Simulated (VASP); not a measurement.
Consider the following.

```yaml
crystal:
  lattice:
    - [0.00000, 1.91442, 1.95955]
    - [1.94432, 0.00000, 1.95955]
    - [1.94432, 1.91442, 0.00000]
  atoms:
    - { symbol: Pt, position: [0.00000, 0.00000, 0.00000] }
```

Computed with PBE GGA, VASP's PBE PAW potentials (set 64) (plane waves; VASP 6.6.1). Settings: 400 eV cut-off, 15×15×15 Γ-centred mesh, first-order Methfessel-Paxton smearing of 0.10 eV, potentials Pt.

Q: Give the stress tensor in GPa (positive for a compressed cell).

A: 
```
20.29   0.00   0.00
 0.00  21.88   0.00
 0.00   0.00  19.07
```
The pressure is its mean diagonal, 20.41 GPa.

The compound is Pt in the fcc structure. The cell was not relaxed at this level, and the lattice is strained from cubic to orthorhombic.
